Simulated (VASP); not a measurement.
# Zn₈C: nudged elastic band

Zn₈C, defect, 9 atoms in the cell. PBE, nudged elastic band; PAW potentials Zn, C (PBE set).

Path: an interstitial C atom hops to the next site of its kind; Moving images: 1; Length of the hop (Å): 2.483.

## Input

INCAR.step1:
```
PREC = Normal
ENCUT = 400
EDIFF = 1E-6
ISMEAR = 1
SIGMA = 0.1
LREAL = F
LASPH = T
NELM = 100
ALGO = Normal
LWAVE = F
LCHARG = F
IBRION = 2
NSW = 100
ISIF = 2
EDIFFG = -0.02
POTIM = 0.5
KPAR = 8
```

INCAR.step3:
```
PREC = Normal
ENCUT = 400
EDIFF = 1E-6
ISMEAR = 1
SIGMA = 0.1
LREAL = F
LASPH = T
NELM = 100
ALGO = Normal
LWAVE = F
LCHARG = F
IBRION = 1
POTIM = 0.3
NSW = 100
EDIFFG = -0.05
SPRING = -5
IMAGES = 1
KPAR = 8
```

KPOINTS:
```
k-points
0
Gamma
  7 7 7
```

00/POSCAR:
```
Zn8C
1.0
   -4.0050000000      2.3122878281      4.9660000000
    4.0050000000     -2.3122878281      4.9660000000
    1.3350000000      2.3122878281     -4.9660000000
Zn C
8 1
Direct
    0.5231692723      0.6818511270      0.4767722684
    0.0463970038      0.2050788587      0.5232277316
    0.0911029290      0.7103407312      0.0000000000
    0.5225862091      0.1895111985      0.0000000000
    0.4768307278      0.3181488729      0.5232277316
    0.9536029961      0.7949211414      0.4767722684
    0.9088970711      0.2896592687      0.0000000000
    0.4774137909      0.8104888016      0.0000000000
    0.0000000000      0.0000000000      0.0000000000
```

01/POSCAR:
```
Zn8C
1.0
   -4.0050000000      2.3122878281      4.9660000000
    4.0050000000     -2.3122878281      4.9660000000
    1.3350000000      2.3122878281     -4.9660000000
Zn C
8 1
Direct
    0.5072906364      0.6859422391      0.4166032609
    0.0908375157      0.2697033755      0.5839110052
    0.0890438848      0.6877597981     -0.0002408302
    0.5572549079      0.2236268327      0.0018084575
    0.4740105499      0.3141914752      0.5083473310
    0.9656612541      0.8058420388      0.4916489910
    0.9365776646      0.2942931539      0.0000505615
    0.4831042520      0.8399454572     -0.0000454353
   -0.1037781788     -0.1213018841     -0.0020783687
```

02/POSCAR:
```
Zn8C
1.0
   -4.0050000000      2.3122878281      4.9660000000
    4.0050000000     -2.3122878281      4.9660000000
    1.3350000000      2.3122878281     -4.9660000000
Zn C
8 1
Direct
    0.5726993565      0.7313803672      0.4767724549
    0.0959269015      0.2546079124      0.5232275451
    0.0674366257      0.6866732319      0.0000000000
    0.5882671222      0.2551927326      0.0000000000
    0.4596286540      0.3009476431      0.4767724549
    0.9828561990      0.8241751883      0.5232275451
    0.9672884334      0.3003628230      0.0000000000
    0.4881189300      0.8688823236      0.0000000000
   -0.2222222222     -0.2222222222      0.0000000000
```

POSCAR.step1:
```
Zn8C
1.0
   -4.0050000000      2.3122878281      4.9660000000
    4.0050000000     -2.3122878281      4.9660000000
    1.3350000000      2.3122878281     -4.9660000000
Zn C
8 1
Direct
    0.5416666667      0.7083333333      0.5000000000
    0.0416666666      0.2083333334      0.5000000000
    0.0416666667      0.7083333333      0.0000000000
    0.5416666666      0.2083333334      0.0000000000
    0.4583333334      0.2916666666      0.5000000000
    0.9583333333      0.7916666667      0.5000000000
    0.9583333334      0.2916666666      0.0000000000
    0.4583333334      0.7916666667      0.0000000000
    0.0000000000      0.0000000000      0.0000000000
```

POSCAR.step2:
```
Zn8C
1.0
   -4.0050000000      2.3122878281      4.9660000000
    4.0050000000     -2.3122878281      4.9660000000
    1.3350000000      2.3122878281     -4.9660000000
Zn C
8 1
Direct
    0.5416666667      0.7083333333      0.5000000000
    0.0416666666      0.2083333334      0.5000000000
    0.0416666667      0.7083333333      0.0000000000
    0.5416666666      0.2083333334      0.0000000000
    0.4583333334      0.2916666666      0.5000000000
    0.9583333333      0.7916666667      0.5000000000
    0.9583333334      0.2916666666      0.0000000000
    0.4583333334      0.7916666667      0.0000000000
   -0.2500000000     -0.2500000000      0.0000000000
```

Commands (each step's output is kept before the next begins):
```
cat potpaw_PBE.64/Zn/POTCAR potpaw_PBE.64/C/POTCAR > POTCAR
cp INCAR.step1 INCAR
cp POSCAR.step1 POSCAR
mpirun -np 8 vasp_std > vasp.out
cp POSCAR.step2 POSCAR
mpirun -np 8 vasp_std > vasp.out
# 00 and 02 hold the relaxed ends; the images between are interpolated (pair-distance (IDPP))
cp INCAR.step3 INCAR
mpirun -np 8 vasp_std > vasp.out
```

## Result

- Barrier (eV): 2.052
- Barrier of the reverse step (eV): 2.052
- Energy of the second end over the first (eV): 0.000
- Top of the path (share of its length): 0.50
- Length of the path (Å): 2.57
- Steps of the band: 7
- Ionic steps, all stages: 47
- Electronic steps, all stages: 337

Energy along the relaxed band:

| Image | Distance along the path (Å) | Energy above the first end (eV) | Slope along the path (eV/Å) | Largest force across the path (eV/Å) |
|---|---|---|---|---|
| 0 | 0.000 | 0.000 | relaxed end |  |
| 1 | 1.283 | 2.052 | -0.010 | 0.043 |
| 2 | 2.565 | -0.000 | relaxed end |  |

The two ends have the same energy within 0.01 eV.

Limits: the cell holds 9 atoms, so the vacancy or interstitial meets its own images and the barrier isn't that of a lone defect; the path is symmetric, so a single image sits on its top whatever the springs; on other paths one image isn't enough.

VASP 6.6.1 took 835 s on 8 cores (Intel Xeon 6975P-C (Granite Rapids)), a shared host.
